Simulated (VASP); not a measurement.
VASP runs on MnAs (space group P6_3/mmc) share one base input (PBEsol GGA, plane waves, VASP's PBE PAW potentials (set 64)) and change the settings named in each case.

File KPOINTS:
```
Automatic mesh
0
Gamma
5 5 3
0 0 0
```

### POSCAR
```
MnAs
5.70
  0.3263157895  -0.5651954386   0.0000000000
  0.3263157895   0.5651954386   0.0000000000
  0.0000000000   0.0000000000   1.0000000000
Mn As
2 2
Cartesian
  0.0000000000   0.0000000000   0.5000000000
  0.0000000000   0.0000000000   0.0000000000
  0.3263157895   0.1883988563   0.2500000000
  0.3263157895  -0.1883988563   0.7500000000
```

### INCAR
```
ALGO  =  Normal
EDIFF  =  1E-6
ENCUT  =  300
GGA  =  PS
ISIF  =  2
ISMEAR  =  -1
ISPIN  =  2
LASPH  =  .TRUE.
LCHARG  =  .FALSE.
LMAXMIX  =  4
LORBIT  =  11
LREAL  =  .FALSE.
LWAVE  =  .FALSE.
MAGMOM  =  3.5 3.5 0.0 0.0
NELM  =  100
PREC  =  Accurate
SIGMA  =  0.1
SYSTEM  =  MnAs
```

POTCAR, in this order: Mn_pv As (PBE.64 set). Program: vasp_std.

```json
[
 {"change": "base run", "E(σ→0) (eV/atom)": "-7.5526", "pressure (GPa)": "-8.39", "−TS (eV)": "-0.0945"},
 {"change": "GGA removed, POTCAR Mn_pv As (LDA.64 set)", "E(σ→0) (eV/atom)": "-7.7245", "pressure (GPa)": "-15.06", "−TS (eV)": "-0.1249"},
 {"change": "GGA_COMPAT = .FALSE., ISPIN removed, LNONCOLLINEAR = .TRUE., LSORBIT = .TRUE., MAGMOM = 0.0 0.0 3.5 0.0 0.0 3.5 0.0 0.0 0.0 0.0 0.0 0.0, program vasp_ncl", "E(σ→0) (eV/atom)": "…", "pressure (GPa)": "…", "−TS (eV)": "…"},
 {"change": "KPOINTS 1×1×1 Γ-centred mesh", "E(σ→0) (eV/atom)": "…", "pressure (GPa)": "…", "−TS (eV)": "…"}
]
```

**Question.** What belongs in the gaps?

**Answer.** 
- GGA_COMPAT = .FALSE., ISPIN removed, LNONCOLLINEAR = .TRUE., LSORBIT = .TRUE., MAGMOM = 0.0 0.0 3.5 0.0 0.0 3.5 0.0 0.0 0.0 0.0 0.0 0.0, program vasp_ncl, E(σ→0) (eV/atom): -7.5658
- GGA_COMPAT = .FALSE., ISPIN removed, LNONCOLLINEAR = .TRUE., LSORBIT = .TRUE., MAGMOM = 0.0 0.0 3.5 0.0 0.0 3.5 0.0 0.0 0.0 0.0 0.0 0.0, program vasp_ncl, pressure (GPa): -8.39
- GGA_COMPAT = .FALSE., ISPIN removed, LNONCOLLINEAR = .TRUE., LSORBIT = .TRUE., MAGMOM = 0.0 0.0 3.5 0.0 0.0 3.5 0.0 0.0 0.0 0.0 0.0 0.0, program vasp_ncl, −TS (eV): -0.0949
- KPOINTS 1×1×1 Γ-centred mesh, E(σ→0) (eV/atom): -5.0500
- KPOINTS 1×1×1 Γ-centred mesh, pressure (GPa): -14.91
- KPOINTS 1×1×1 Γ-centred mesh, −TS (eV): -0.2691

Energies of different potentials or functionals have different zeros.  The moments were started parallel, and other spin orders were not tried in this run.

The structure is a typed MnAs crystal. The cell was not relaxed at this level. One k-point is far too few for this metal, so the 1×1×1 values show the error of the mesh and not properties of MnAs.
